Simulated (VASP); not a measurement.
# H in VASP: further runs, part 2 of 2

VASP 6.6.1. The steps go on from the part before.

## 4. Single point, PBE+D3(BJ)

INCAR

```
SYSTEM = H
ALGO = Fast
EDIFF = 1E-7
ENCUT = 520
GGA = PE
ISIF = 2
ISMEAR = -1
IVDW = 12
LASPH = .True.
LCHARG = .True.
LELF = .True.
LREAL = Auto
LVHAR = .True.
LWAVE = .False.
NBANDS = 26
NELM = 60
PREC = Accurate
SIGMA = 0.02
```

KPOINTS

```
k-points
0
Gamma
  1 1 1
  0 0 0
```

POSCAR

```
H
1.0
    7.3061440000      0.0000000000      0.0000000000
    0.0000000000      7.3061440000      0.0000000000
    0.0000000000      0.0000000000      7.3061440000
H
20
Direct
    0.2002834874      0.4533034115      0.2719902592
    0.1894980444      0.3717145460      0.3379073832
    1.1196603845      1.0924367218      0.4364408914
    1.0231251944      1.1306237599      0.4082591309
    0.7510664996      0.8811214233      0.8832566125
    0.7972741846      0.9654066495      0.8700622380
    0.6782373849      0.4272842145      0.7529142596
    0.6199850427      0.5124727900      0.7430595400
    0.1487652036      0.9217995156      0.6856694858
    0.2048549823      0.9677471454      0.7750736914
    0.7562539145      0.2640791093      0.1441115861
    0.7921688924      0.3060574771      0.0495610270
    0.4132138649     -0.0557339138      0.2270144142
    0.3925463281     -0.1350370318      0.1685567654
    0.7491776784      0.7286333256      0.2618344232
    0.8180785925      0.7627142307      0.1947128335
    0.0662866760      0.4122968285      0.7131532037
    0.0646579098      0.4557397171      0.8199126653
    0.8944389818      0.6189585094      0.5666737475
    0.8560466369      0.6409947573      0.4594489241
```

The run is started by

```bash
> cat potpaw_PBE.64/H/POTCAR > POTCAR
> mpirun -np 1 vasp_gam > vasp.out
```

Run time: 17 s. Hardware: 1 thread of Intel Xeon 6975P-C (Granite Rapids), shared host; peak memory 0.36 GiB.

Results (log left out):

- Free energy: -67.3615 eV
- Pressure: -0.8 GPa
- Largest force: 2.432 eV/Å
- Band gap on the k mesh: 8.10 eV, direct
- Dispersion energy per atom: -0.012 eV

Forces on the atoms (eV/Å):
```
H   -0.035 -0.453  0.404
H    0.094  0.585 -0.466
H   -1.019  0.343 -0.284
H    0.932 -0.425  0.266
H   -0.772 -1.402  0.203
H    0.770  1.389 -0.226
H   -0.201  0.218 -0.001
H    0.119 -0.238  0.045
H    1.083  0.849  1.757
H   -1.051 -0.900 -1.685
H    0.468  0.537 -1.212
H   -0.456 -0.538  1.236
H    0.100  0.419  0.298
H   -0.113 -0.411 -0.306
H   -0.149  0.009 -0.067
H    0.059  0.085 -0.202
H   -0.014  0.812  2.064
H    0.051 -0.853 -2.008
H   -0.725  0.430 -2.045
H    0.857 -0.456  2.229
```

Stress tensor (GPa, compression positive):
```
-0.48  0.20 -0.42
 0.20 -0.04 -0.34
-0.42 -0.34 -1.88
```

Levels at points of the mesh, in eV from the valence-band top:
```
           k point  band 6  band 7  band 8  band 9  band 10  band 11  band 12  band 13  band 14  band 15
(0.00, 0.00, 0.00)   -1.07   -0.93   -0.88   -0.47     0.00     8.10     8.49     8.71     9.03     9.23
```

PBE gaps usually lie below the measured ones, often by a third to a half.

## 5. Single point, PBE+D3(BJ)

INCAR

```
SYSTEM = H
ALGO = Fast
EDIFF = 1E-6
ENCUT = 520
GGA = PE
ISIF = 2
ISMEAR = -1
IVDW = 12
LASPH = .True.
LCHARG = .False.
LREAL = Auto
LWAVE = .False.
NBANDS = 26
NELM = 60
PREC = Accurate
SIGMA = 0.02
```

KPOINTS is that of step 4.

POSCAR

```
H
1.0
    7.3061440000      0.0000000000      0.0000000000
    0.0000000000      7.3061440000      0.0000000000
    0.0000000000      0.0000000000      7.3061440000
H
20
Direct
    0.2904678583      0.3641045126      0.3024988284
    0.3028957546      0.4271473434      0.2166669587
    1.0644739551      1.0614217294      0.4778170263
    1.1335938629      1.0551804071      0.3764776604
    0.7543650933      0.9138609915      0.8094146516
    0.7911971075      0.8243609762      0.8518310069
    0.5487710070      0.4580391517      0.6662748503
    0.6613338034      0.4715893911      0.6819055305
    0.1709656968      1.0190738097      0.8532681535
    0.1483682774      0.9717437817      0.9334198724
    0.8332165367      0.3212501697      0.0937156454
    0.8762761862      0.2226892873      0.0767025670
    0.3176504597     -0.2371702501      0.2900161836
    0.4126800676     -0.1792463986      0.2775198518
    0.9236199013      0.9081260922      0.2750151106
    0.9743580198      0.8867605128      0.1831882865
    0.2921103115      0.2225524162      0.6188490126
    0.2466691048      0.2101382070      0.7123182899
    0.8551843490      0.5390942199      0.4029759063
    0.8771658484      0.4340045857      0.4202216655
```

The run is started by

```bash
> cat potpaw_PBE.64/H/POTCAR > POTCAR
> mpirun -np 1 vasp_gam > vasp.out
```

Run time: 13 s. Hardware: 1 thread of Intel Xeon 6975P-C (Granite Rapids), shared host; peak memory 0.35 GiB.

It converged, with:

```
Free energy                : -67.1051 eV
Pressure                   : -1.0 GPa
Largest force              : 3.301 eV/Å
Band gap on the k mesh     : 7.83 eV, direct
Dispersion energy per atom : -0.013 eV
```

Forces on the atoms (eV/Å):
```
H    0.097  0.587 -0.815
H   -0.110 -0.609  0.806
H    1.899 -0.048 -2.549
H   -1.769  0.250  2.776
H    0.235 -0.589  0.277
H   -0.253  0.589 -0.291
H    2.082  0.252  0.331
H   -2.127 -0.250 -0.275
H    0.451  0.898 -1.619
H   -0.487 -1.036  1.740
H    0.515 -1.191 -0.217
H   -0.523  1.174  0.181
H    1.534  0.936 -0.190
H   -1.516 -0.921  0.189
H    0.406 -0.357 -1.096
H   -0.678  0.030  0.742
H   -0.172  0.018  0.516
H    0.347  0.233 -0.475
H    0.291 -1.224  0.197
H   -0.222  1.258 -0.228
```

Stress tensor (GPa, compression positive):
```
-1.57  0.31  0.78
 0.31 -0.83  0.15
 0.78  0.15 -0.71
```

Levels at points of the mesh, in eV from the valence-band top:
```tsv
k point	band 7	band 8	band 9	band 10	band 11	band 12	band 13	band 14
(0.00, 0.00, 0.00)	-1.06	-0.87	-0.67	0.00	7.83	8.05	8.48	8.77
```

## 6. Single point, PBE+D3(BJ)

INCAR

```
SYSTEM = H
PREC = Accurate
ENCUT = 520
EDIFF = 1E-6
ISMEAR = -1
SIGMA = 0.02
LREAL = Auto
LASPH = .TRUE.
NELM = 60
ALGO = Normal
ISIF = 2
LWAVE = .FALSE.
LCHARG = .FALSE.
GGA = PE
IVDW = 12
NBANDS = 26
```

KPOINTS

```
regular mesh
0
G
  1 1 1
  0 0 0
```

POSCAR

```
H
1.0
    7.3061440000      0.0000000000      0.0000000000
    0.0000000000      7.3061440000      0.0000000000
    0.0000000000      0.0000000000      7.3061440000
H
20
Direct
    0.3502668439      0.4164440230      0.1798896928
    0.3499657275      0.3531411371      0.2722776885
    0.9819680532      1.0699624864      0.4566430664
    1.0219344157      0.9854582664      0.5245721957
    0.7063780840      0.8107012399      0.8463561627
    0.7661633825      0.7439765764      0.8082238729
    0.5718885366      0.4686603494      0.5950745017
    0.6145101985      0.4051932182      0.5435562179
    0.2342959569      1.1560954725      1.0227145810
    0.1465615789      1.2103511784      1.0224271517
    0.8480123031      0.2643254773     -0.1268384527
    0.8100031973      0.3377157636     -0.0671900253
    0.4128716872     -0.1053086279      0.4118314668
    0.3681695844     -0.2017343211      0.4470073407
    0.7820267435      0.9983788986      0.1364057429
    0.8632597441      0.9666384895      0.1810941586
    0.4518252036      0.2096728452      0.6366011948
    0.4213713828      0.1511056995      0.7158632515
    0.9162836101      0.5357135036      0.2932600288
    0.9122595996      0.4412176929      0.2668028443
```

Potentials or basis: VASP PAW PBE potentials, release 64 (H).

The run is started by

```bash
> cat potpaw_PBE.64/H/POTCAR > POTCAR
> mpirun -np 1 vasp_gam > vasp.out
```

OUTCAR:

```text
SYSTEM = H
   PREC = Accurate
   ENCUT = 520
   EDIFF = 1E-6
   ISMEAR = -1
   LREAL = Auto
   LASPH = .TRUE.
   NELM = 60
   ISIF = 2
   GGA = PE
   IVDW = 12
 IVDW          = 12

 ion  position               nearest neighbor table
   1  0.350  0.416  0.180-   2 0.82
   2  0.350  0.353  0.272-   1 0.82
   3  0.982  0.070  0.457-   4 0.84
   4  0.022  0.985  0.525-   3 0.84
   5  0.706  0.811  0.846-   6 0.71
   6  0.766  0.744  0.808-   5 0.71
[... 12 lines left out ...]
  19  0.916  0.536  0.293-  20 0.72
  20  0.912  0.441  0.267-  19 0.72

  LATTYP: Found a simple cubic cell.
 ALAT       =     7.3061440000

  Lattice vectors:

 A1 = (   7.3061440000,   0.0000000000,   0.0000000000)
 A2 = (   0.0000000000,   7.3061440000,   0.0000000000)
 A3 = (   0.0000000000,   0.0000000000,   7.3061440000)

Analysis of symmetry for initial positions (statically):
[... 185 lines left out ...]

 E-fermi :  -8.1138     XC(G=0):  -4.0712

 val. band max:       -8.6366630991   @ k =   0.0000   0.0000   0.0000
 cond. band min:      -0.1707614080   @ k =   0.0000   0.0000   0.0000
 fundamental gap:      8.4659016911
 Fermi energy:        -8.1138127405

 k-point     1 :       0.0000    0.0000    0.0000
  band No.  band energies     occupation
      1     -10.6318      2.00000
      2     -10.1352      2.00000
      3      -9.8351      2.00000
      4      -9.6562      2.00000
      5      -9.5248      2.00000
      6      -9.4439      2.00000
[... 14 lines left out ...]
     21       2.4362      0.00000
     22       2.6852      0.00000
 [bands above 22 left out]

------------------------ aborting loop because EDIFF is reached ----------------------------------------

 Edisp (eV)   -0.23447

 E8    (eV) :    -0.0407

  FORCE on cell =-STRESS in cart. coord.  units (eV):
  Direction    XX          YY          ZZ          XY          YZ          ZX
  --------------------------------------------------------------------------------------
  -------------------------------------------------------------------------------------
  Total       1.02607     0.21777    -0.61719    -0.93976     3.38259    -0.48638
  in kB       4.21526     0.89461    -2.53550    -3.86065    13.89616    -1.99813
  external pressure =        0.86 kB  Pullay stress =        0.00 kB

 VOLUME and BASIS-vectors are now :
 -----------------------------------------------------------------------------
  energy-cutoff  :      520.00
  volume of cell :      390.00
      direct lattice vectors                 reciprocal lattice vectors
     7.306144000  0.000000000  0.000000000     0.136871105  0.000000000  0.000000000
     0.000000000  7.306144000  0.000000000     0.000000000  0.136871105  0.000000000
     0.000000000  0.000000000  7.306144000     0.000000000  0.000000000  0.136871105

 POSITION                                       TOTAL-FORCE (eV/Angst)
 -----------------------------------------------------------------------------------
      2.55910      3.04260      1.31430         0.056497     -0.982562      1.599508
      2.55690      2.58010      1.98930         0.058361      1.121155     -1.453232
      7.17440      0.51116      3.33630         0.784610     -1.639016      1.354384
      0.16026      7.19990      3.83260        -0.767086      1.661423     -1.297424
      5.16090      5.92310      6.18360        -0.928723      1.029760      0.577036
      5.59770      5.43560      5.90500         0.919874     -1.043902     -0.608873
[... 12 lines left out ...]
      6.69450      3.91400      2.14260         0.043274      1.185715      0.333141
      6.66510      3.22360      1.94930        -0.041897     -1.180613     -0.333257
 -----------------------------------------------------------------------------------
    total drift:                               -0.000903     -0.000225      0.000479

  FREE ENERGIE OF THE ION-ELECTRON SYSTEM (eV)
  ---------------------------------------------------
  free  energy   TOTEN  =       -67.4021785841 eV

  energy  without entropy=      -67.4021785840  energy(sigma->0) =      -67.40217858
```

OSZICAR:

```text
N       E                     dE             d eps       ncg     rms          rms(c)
DAV:   1     0.543187022184E+02    0.54319E+02   -0.74296E+03    52   0.575E+02
DAV:   2    -0.595584960131E+02   -0.11388E+03   -0.10989E+03    64   0.115E+02
DAV:   3    -0.732647974051E+02   -0.13706E+02   -0.13666E+02    72   0.453E+01
DAV:   4    -0.733903251612E+02   -0.12553E+00   -0.12549E+00    56   0.550E+00
DAV:   5    -0.733912343864E+02   -0.90923E-03   -0.90920E-03    80   0.462E-01    0.140E+01
DAV:   6    -0.692635149220E+02    0.41277E+01   -0.15038E+00    54   0.417E+00    0.770E+00
DAV:   7    -0.671207862214E+02    0.21427E+01   -0.36625E+00    62   0.677E+00    0.920E-01
DAV:   8    -0.671841121586E+02   -0.63326E-01   -0.96582E-02    54   0.128E+00    0.706E-01
DAV:   9    -0.671656083532E+02    0.18504E-01   -0.27033E-02    72   0.584E-01    0.118E-01
DAV:  10    -0.671670740503E+02   -0.14657E-02   -0.91301E-04    56   0.157E-01    0.663E-02
DAV:  11    -0.671677263467E+02   -0.65230E-03   -0.77357E-04    56   0.137E-01    0.303E-02
DAV:  12    -0.671677176982E+02    0.86485E-05   -0.65812E-05    72   0.424E-02    0.245E-02
DAV:  13    -0.671677043136E+02    0.13385E-04   -0.45267E-05    56   0.439E-02    0.543E-03
DAV:  14    -0.671677063250E+02   -0.20114E-05   -0.23277E-05    72   0.221E-02    0.520E-03
DAV:  15    -0.671677050070E+02    0.13179E-05   -0.48843E-07    48   0.536E-03    0.197E-03
DAV:  16    -0.671677047801E+02    0.22694E-06   -0.10578E-06    56   0.560E-03
   1 F= -.67402179E+02 E0= -.67402179E+02  d E =-.481015E-11
```

stdout:

```text
POSCAR found type information on POSCAR H
 POSCAR found :  1 types and      20 ions
 scaLAPACK will be used
 LDA part: xc-table for (Slater+PW92), standard interpolation
 POSCAR, INCAR and KPOINTS ok, starting setup
 FFT: planning ... GRIDC
 FFT: planning ... GRID_SOFT
 FFT: planning ... GRID
 WAVECAR not read
 entering main loop
```

It took 15 s on 1 thread of Intel Xeon 6975P-C (Granite Rapids), shared host; peak memory 0.35 GiB.

What came out:

```
Free energy                : -67.4022 eV
Pressure                   : 0.1 GPa
Largest force              : 3.387 eV/Å
Band gap on the k mesh     : 8.47 eV, direct
Dispersion energy per atom : -0.012 eV
```

Forces in eV/Å, atoms in the order of the input:
```
H    0.056 -0.983  1.600
H    0.058  1.121 -1.453
H    0.785 -1.639  1.354
H   -0.767  1.661 -1.297
H   -0.929  1.030  0.577
H    0.920 -1.044 -0.609
H   -1.489  2.425  1.836
H    1.644 -2.179 -1.933
H   -0.207  0.023 -0.064
H    0.108 -0.181 -0.071
H    0.055 -0.126 -0.120
H   -0.080  0.141  0.097
H   -0.716 -1.556  0.575
H    0.728  1.526 -0.581
H   -1.081  0.418 -0.594
H    1.048 -0.422  0.585
H   -0.118 -0.209  0.203
H   -0.017 -0.013 -0.103
H    0.043  1.186  0.333
H   -0.042 -1.181 -0.333
```

Stress tensor (GPa, compression positive):
```
 0.42 -0.39 -0.20
-0.39  0.09  1.39
-0.20  1.39 -0.25
```
